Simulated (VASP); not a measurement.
# LiScSb4 in VASP: single point with r2SCAN

Aim: the single point of LiScSb4 with r2SCAN.

All numbers are computed with VASP 6.6.1; they aren't measurements. Logs are shortened: lines on timing, memory, paths and dates and some standing lists are left out, and cuts for length are marked.

### 1 The cell of the first run

The typed cell holds 12 atoms: a = 6.161 Å, b = 6.161 Å, c = 9.639 Å, α = 71.36°, β = 71.36°, γ = 90.00°.

### 2 Single point, r2SCAN

POSCAR reads:

```
LiScSb4
1.0
    0.0000000000      6.1610684732      0.0000002474
    6.1610684732      0.0000000000      0.0000002474
    3.0805345819      3.0805345819     -8.5981319084
Sb Sc Li
8 2 2
Direct
    0.0000123719      0.2497705686      1.0000124396
    0.7497705686      0.9999751885      0.5000124396
    0.4999751885      0.7502169918      1.0000124396
    0.2502169918      0.5000123719      0.5000124396
    0.9999876281      0.7502294314     -0.0000124396
    0.2502294314      0.0000248115      0.4999875604
    0.5000248115      0.2497830082     -0.0000124396
    0.7497830082      0.4999876281      0.4999875604
    0.8750000000      0.6250000000      0.7500000000
    0.1250000000      0.3750000000      0.2500000000
    0.3750000000      0.1250000000      0.7500000000
    0.6250000000      0.8750000000      0.2500000000
```

INCAR.step1 reads:

```
PREC = Accurate
ENCUT = 520
ISMEAR = -1
SIGMA = 0.1
LREAL = F
LASPH = T
NELM = 100
NBANDS = 46
GGA = PE
ALGO = Normal
EDIFF = 1E-4
LWAVE = T
LCHARG = F
```

INCAR.step2 reads:

```
PREC = Accurate
ENCUT = 520
EDIFF = 1E-7
ISMEAR = -1
SIGMA = 0.1
LREAL = F
LASPH = T
NELM = 100
ALGO = Normal
ISIF = 2
LWAVE = F
LCHARG = F
METAGGA = R2SCAN
LMIXTAU = T
NBANDS = 46
ISTART = 1
```

KPOINTS reads:

```
Automatic mesh
0
Gamma
  4 4 4
```

Potentials or basis: VASP PAW PBE potentials, release 64 (Sb, Sc_sv, Li_sv).

The run is started by

```console
> cat potpaw_PBE.64/Sb/POTCAR potpaw_PBE.64/Sc_sv/POTCAR potpaw_PBE.64/Li_sv/POTCAR > POTCAR
> cp INCAR.step1 INCAR
> mpirun -np 1 vasp_std > vasp.out
> cp INCAR.step2 INCAR
> mpirun -np 1 vasp_std > vasp.out
```

OUTCAR:

```text
PREC = Accurate
   ENCUT = 520
   EDIFF = 1E-7
   ISMEAR = -1
   LREAL = F
   LASPH = T
   NELM = 100
   ISIF = 2
   METAGGA = R2SCAN
   ISTART = 1

 ion  position               nearest neighbor table
   1  0.000  0.250  0.000-  12 3.06  11 3.06  10 3.06   9 3.06   5 3.08   7 3.08   7 3.08   5 3.08

   2  0.750  1.000  0.500-  11 3.06  12 3.06   9 3.06  10 3.06   6 3.08   8 3.08   8 3.08   6 3.08

   3  0.500  0.750  0.000-  12 3.06  11 3.06  10 3.06   9 3.06   7 3.08   5 3.08   5 3.08   7 3.08

   4  0.250  0.500  0.500-  11 3.06  12 3.06   9 3.06  10 3.06   8 3.08   6 3.08   6 3.08   8 3.08

   5  1.000  0.750  1.000-  11 3.06  12 3.06   9 3.06  10 3.06   1 3.08   3 3.08   3 3.08   1 3.08

   6  0.250  0.000  0.500-  12 3.06  11 3.06  10 3.06   9 3.06   2 3.08   4 3.08   4 3.08   2 3.08

   7  0.500  0.250  1.000-  11 3.06  12 3.06   9 3.06  10 3.06   3 3.08   1 3.08   1 3.08   3 3.08

   8  0.750  0.500  0.500-  12 3.06  11 3.06  10 3.06   9 3.06   4 3.08   2 3.08   2 3.08   4 3.08

   9  0.875  0.625  0.750-   7 3.06   4 3.06   2 3.06   5 3.06   6 3.06   1 3.06   3 3.06   8 3.06

  10  0.125  0.375  0.250-   3 3.06   8 3.06   6 3.06   1 3.06   2 3.06   5 3.06   7 3.06   4 3.06

  11  0.375  0.125  0.750-   5 3.06   4 3.06   2 3.06   7 3.06   8 3.06   1 3.06   3 3.06   6 3.06

  12  0.625  0.875  0.250-   1 3.06   8 3.06   6 3.06   3 3.06   4 3.06   5 3.06   7 3.06   2 3.06

  LATTYP: Found a body centered tetragonal cell.
 ALAT       =     6.1610684732
 C/A-ratio  =     2.7911172204

  Lattice vectors:

 A1 = (  -3.0805345819,   3.0805338913,   8.5981321558)
 A2 = (   3.0805338913,  -3.0805345819,   8.5981321558)
 A3 = (   3.0805345819,   3.0805345819,  -8.5981319084)

Analysis of symmetry for initial positions (statically):
=====================================================================
 Subroutine PRICEL returns:
 Original cell was already a primitive cell.

 Routine SETGRP: Setting up the symmetry group for a
 body centered tetragonal supercell.

 Subroutine GETGRP returns: Found  8 space group operations
 (whereof  2 operations were pure point group operations)
 out of a pool of 16 trial point group operations.

The static configuration has the point symmetry S_2 .
 The point group associated with its full space group is C_4h.

Analysis of symmetry for dynamics (positions and initial velocities):
=====================================================================
 Subroutine PRICEL returns:
 Original cell was already a primitive cell.

 Routine SETGRP: Setting up the symmetry group for a
 body centered tetragonal supercell.

 Subroutine GETGRP returns: Found  8 space group operations
 (whereof  2 operations were pure point group operations)
 out of a pool of 16 trial point group operations.

The dynamic configuration has the point symmetry S_2 .
 The point group associated with its full space group is C_4h.

 Subroutine INISYM returns: Found  8 space group operations
 (whereof  2 operations are pure point group operations),
 and found     1 'primitive' translations

----------------------------------------------------------------------------------------

                                     Primitive cell

  volume of cell :     326.3745

  direct lattice vectors                    reciprocal lattice vectors
     0.000000000  6.161068473  0.000000247    -0.000000002  0.162309507  0.058152172
     6.161068473  0.000000000  0.000000247     0.162309507 -0.000000002  0.058152172
     3.080534582  3.080534582 -8.598131908     0.000000005  0.000000005 -0.116304330

  length of vectors
     6.161068473  6.161068473  9.638841161     0.172412445  0.172412445  0.116304330

  position of ions in fractional coordinates (direct lattice)
     0.000012372  0.249770569  0.000012440
     0.749770569  0.999975189  0.500012440
     0.499975189  0.750216992  0.000012440
     0.250216992  0.500012372  0.500012440
     0.999987628  0.750229431  0.999987560
     0.250229431  0.000024811  0.499987560
     0.500024811  0.249783008  0.999987560
     0.749783008  0.499987628  0.499987560
     0.875000000  0.625000000  0.750000000
     0.125000000  0.375000000  0.250000000
     0.375000000  0.125000000  0.750000000
     0.625000000  0.875000000  0.250000000

  ion indices of the primitive-cell ions
   primitive index   ion index
                 1           1
                 2           2
                 3           3
                 4           4
                 5           5
                 6           6
                 7           7
                 8           8
                 9           9
                10          10
                11          11
                12          12

----------------------------------------------------------------------------------------

 KPOINTS: Automatic mesh

Automatic generation of k-mesh.
 Grid dimensions read from file:
 generate k-points for:    4    4    4

 Generating k-lattice:

  Cartesian coordinates                     Fractional coordinates (reciprocal lattice)
    -0.000000001  0.040577377  0.014538043     0.250000000 -0.000000000  0.000000000
     0.040577377 -0.000000001  0.014538043    -0.000000000  0.250000000  0.000000000
     0.000000001  0.000000001 -0.029076083    -0.000000000 -0.000000000  0.250000000

  Length of vectors
     0.043103111  0.043103111  0.029076083

  Shift w.r.t. Gamma in fractional coordinates (k-lattice)
     0.000000000  0.000000000  0.000000000

 Subroutine IBZKPT returns following result:
 ===========================================

 Found     14 irreducible k-points:

 Following reciprocal coordinates:
            Coordinates               Weight
  0.000000  0.000000  0.000000      1.000000
  0.250000 -0.000000  0.000000      8.000000
  0.500000 -0.000000  0.000000      4.000000
  0.250000  0.250000  0.000000      8.000000
  0.500000  0.250000  0.000000      8.000000
 -0.250000  0.500000  0.000000      8.000000
 -0.250000  0.250000  0.000000      4.000000
  0.500000  0.500000  0.000000      2.000000
  0.000000  0.000000  0.250000      2.000000
  0.500000 -0.000000  0.250000      4.000000
 -0.250000  0.000000  0.250000      8.000000
  0.500000  0.500000  0.250000      2.000000
 -0.250000 -0.250000  0.250000      4.000000
  0.000000  0.000000  0.500000      1.000000
   k-points           NKPTS =     14   k-points in BZ     NKDIM =     14   number of bands    NBANDS=     46
   number of dos      NEDOS =    301   number of ions     NIONS =     12
   total plane-waves  NPLWV = 165888
   dimension x,y,z NGX =    48 NGY =   48 NGZ =   72
   dimension x,y,z NGXF=    96 NGYF=   96 NGZF=  144
   ions per type =               8   2   2
   NGX,Y,Z   is equivalent  to a cutoff of  12.95, 12.95, 12.42 a.u.
   NGXF,Y,Z  is equivalent  to a cutoff of  25.90, 25.90, 24.84 a.u.
 SYSTEM =  unknown system
   PREC   = accura    normal or accurate (medium, high low for compatibility)
   ISTART =      1    job   : 0-new  1-cont  2-samecut
   ICHARG =      0    charge: 1-file 2-atom 10-const
   ISPIN  =      1    spin polarized calculation?
   LNONCOLLINEAR =      F non collinear calculations
   LSORBIT =      F    spin-orbit coupling
   LASPH  =      T    aspherical Exc in radial PAW
   ENCUT  =  520.0 eV  38.22 Ry    6.18 a.u.  11.46 11.46 17.92*2*pi/ulx,y,z
   NELM   =    100;   NELMIN=  2; NELMDL=  0     # of ELM steps
   EDIFF  = 0.1E-06   stopping-criterion for ELM
   LREAL  =      F    real-space projection
   EDIFFG = 0.1E-05   stopping-criterion for IOM
   NSW    =      0    number of steps for IOM
   IBRION =     -1    ionic relax: 0-MD 1-quasi-New 2-CG
   NFREE  =      0    steps in history (QN), initial steepest desc. (CG)
   ISIF   =      2    stress and relaxation
   ISYM   =      2    0-nonsym 1-usesym 2-fastsym
   POTIM  = 0.5000    time-step for ionic-motion
   TEBEG  =    0.0;   TEEND  =   0.0 temperature during run
   PSTRESS=    0.0 pullay stress
   NELECT =      68.0000    total number of electrons
   NUPDOWN=      -1.0000    fix difference up-down
   EMIN   =  10.00;   EMAX   =-10.00  energy-range for DOS
   EFERMI =   0.00;   METHOD = LEGACY
   ISMEAR =    -1;   SIGMA  =   0.10  broadening in eV -4-tet -1-fermi 0-gaus
   EFERMI_NEDOS =   21; number of points for ismear=-14 and -15
   IALGO  =     38    algorithm
   IMIX   =      4    mixing-type and parameters
     AMIX     =   0.40;   BMIX     =  1.00
     AMIX_MAG =   1.60;   BMIX_MAG =  1.00
  volume/ion in A,a.u.               =      27.20       183.54
  Fermi-wavevector in a.u.,A,eV,Ry     =   0.970523  1.834022 12.815525  0.941914
  Thomas-Fermi vector in A             =   2.100665
   LORBIT       =      0    0 simple, 1 ext, 2 COOP (PROOUT), +10 PAW based schemes
   METAGGA = R2SCAN    functional components
   LHFCALC =     F    Hartree Fock is set to
   AEXX    =    0.0000 exact exchange contribution
   IVDW    =     0    specifies the selected vdW correction
   LEPSILON=     F    determine dielectric tensor
   LRPA    =     F    only Hartree local field effects (RPA)
 non-spin polarized calculation
  energy-cutoff  :      520.00
  volume of cell :      326.37
 maximum number of plane-waves:      8832
 NGX is ok and might be reduce to    48
   NGX = 23   NGY = 23   NGZ = 35

 number of electron      67.9999975 magnetization

 Free energy of the ion-electron system (eV)
  ---------------------------------------------------
  ext. energy  EPLUGINS =         0.00000000
  ---------------------------------------------------
  free energy    TOTEN  =      -238.36430758 eV

  energy without entropy =     -238.22409904  energy(sigma->0) =     -238.29420331

 E-fermi :   5.8885     XC(G=0):  -9.7308

 val. band max:        5.8260123589   @ k =   0.5000   0.2500   0.0000
 cond. band min:       5.8931705264   @ k =   0.5000   0.5000   0.0000
 fundamental gap:      0.0671581675
 Fermi energy:         5.8884503873

 k-point     1 :       0.0000    0.0000    0.0000
  band No.  band energies     occupation
      1     -46.4968      2.00000
      2     -46.4967      2.00000
      3     -42.6894      2.00000
      4     -42.6893      2.00000
      5     -24.1648      2.00000
      6     -24.1648      2.00000
[... 38 lines left out ...]
     45       9.2281      0.00000
     46       9.2409      0.00000

 k-point     2 :       0.2500   -0.0000    0.0000
  band No.  band energies     occupation
      1     -46.4968      2.00000
      2     -46.4967      2.00000
      3     -42.6894      2.00000
      4     -42.6894      2.00000
      5     -24.1648      2.00000
      6     -24.1647      2.00000
[... 38 lines left out ...]
     45       8.8669      0.00000
     46       8.9954      0.00000

 k-point     3 :       0.5000   -0.0000    0.0000
  band No.  band energies     occupation
      1     -46.4967      2.00000
      2     -46.4967      2.00000
      3     -42.6894      2.00000
      4     -42.6894      2.00000
      5     -24.1649      2.00000
      6     -24.1646      2.00000
[... 528 lines left out ...]
     45       8.7884      0.00000
     46       8.7887      0.00000

 k-point    14 :       0.0000    0.0000    0.5000
  band No.  band energies     occupation
      1     -46.4967      2.00000
      2     -46.4967      2.00000
      3     -42.6894      2.00000
      4     -42.6894      2.00000
      5     -24.1650      2.00000
      6     -24.1650      2.00000
[... 38 lines left out ...]
     45       9.1489      0.00000
     46       9.1494      0.00000

------------------------ aborting loop because EDIFF is reached ----------------------------------------

  FORCE on cell =-STRESS in cart. coord.  units (eV):
  Direction    XX          YY          ZZ          XY          YZ          ZX
  --------------------------------------------------------------------------------------
  -------------------------------------------------------------------------------------
  Total        0.1523967      0.1523967      0.0826990      0.0000003      0.0000000      0.0000000
  in kB        0.7481180      0.7481180      0.4059706      0.0000014      0.0000000      0.0000000
  external PRESSURE =       0.6340689 kB  Pullay stress =       0.0000000 kB

 VOLUME and BASIS-vectors are now :
 -----------------------------------------------------------------------------
  energy-cutoff  :      520.00
  volume of cell :      326.37
      direct lattice vectors                 reciprocal lattice vectors
     0.000000000  6.161068473  0.000000247    -0.000000002  0.162309507  0.058152172
     6.161068473  0.000000000  0.000000247     0.162309507 -0.000000002  0.058152172
     3.080534582  3.080534582 -8.598131908     0.000000005  0.000000005 -0.116304330

 POSITION                                       TOTAL-FORCE (eV/Angst)
 -----------------------------------------------------------------------------------
      1.53889      0.00011     -0.00011        -0.017344     -0.000333      0.000525
      7.70122      6.15969     -4.29917         0.000333     -0.017344      0.000525
      4.62218      3.08042     -0.00011         0.017344      0.000333      0.000525
      4.62092      3.08191     -4.29917        -0.000333      0.017344      0.000525
      7.70271      9.24149     -8.59802         0.017344      0.000333     -0.000525
      1.54038      3.08191     -4.29896        -0.000333      0.017344     -0.000525
      4.61943      6.16118     -8.59802        -0.017344     -0.000333     -0.000525
      4.62069      6.15969     -4.29896         0.000333     -0.017344     -0.000525
      6.16107      7.70134     -6.44860         0.000000     -0.000000      0.000000
      3.08053      1.54027     -2.14953         0.000000     -0.000000      0.000000
      3.08053      4.62080     -6.44860         0.000000     -0.000000      0.000000
      6.16107      4.62080     -2.14953         0.000000     -0.000000      0.000000
 -----------------------------------------------------------------------------------
    total drift:                               -0.000000     -0.000000     -0.000000

  FREE ENERGIE OF THE ION-ELECTRON SYSTEM (eV)
  ---------------------------------------------------
  free  energy   TOTEN  =      -238.3643075794 eV

  energy  without entropy=     -238.2240990388  energy(sigma->0) =     -238.29420331
```

Run time: 15 min. Hardware: 1 thread of Intel Xeon Platinum 8259CL at 2.50GHz (Skylake/Cascade Lake), shared host; peak memory 0.55 GiB.

Results:

* Free energy: -238.3643 eV
* Largest force: 0.017 eV/Å
* Band gap on the k mesh: zero (bands 34 and 35 overlap by 1.47 eV)

Forces on the atoms (eV/Å):
```
Sb  -0.017  0.000  0.001
Sb   0.000 -0.017  0.001
Sb   0.017  0.000  0.001
Sb   0.000  0.017  0.001
Sb   0.017  0.000 -0.001
Sb   0.000  0.017 -0.001
Sb  -0.017  0.000 -0.001
Sb   0.000 -0.017 -0.001
Sc   0.000  0.000  0.000
Sc   0.000  0.000  0.000
Li   0.000  0.000  0.000
Li   0.000  0.000  0.000
```

Levels at points of the mesh, in eV from the Fermi level:
```
           k point  band 29  band 30  band 31  band 32  band 33  band 34  band 35  band 36  band 37  band 38
(0.00, 0.00, 0.00)    -1.94    -1.94    -1.74    -1.74    -1.20     0.71     0.90     1.07     1.11     1.60
(0.50, 0.00, 0.00)    -1.68    -1.60    -1.47    -1.31    -1.08     0.01     0.41     0.80     0.96     0.97
(0.50, 0.50, 0.00)    -1.13    -1.13    -0.98    -0.98    -0.73    -0.73    -0.68    -0.68    -0.50    -0.50
(0.00, 0.00, 0.50)    -2.61    -2.61    -1.03    -1.03    -0.07    -0.07     0.70     0.70     1.19     1.19
```

Caveat: the cutoff is under 1.25 times the usual one of these potentials, so pressure, stress and relaxed cells hold a basis-set (Pulay) error; the PAW data sets were made with another functional, which shifts forces and pressure a little; spin-orbit coupling is left out, which moves the levels of the heavy elements.

The gap in the log of VASP goes by the Fermi energy; the results here count the filled bands.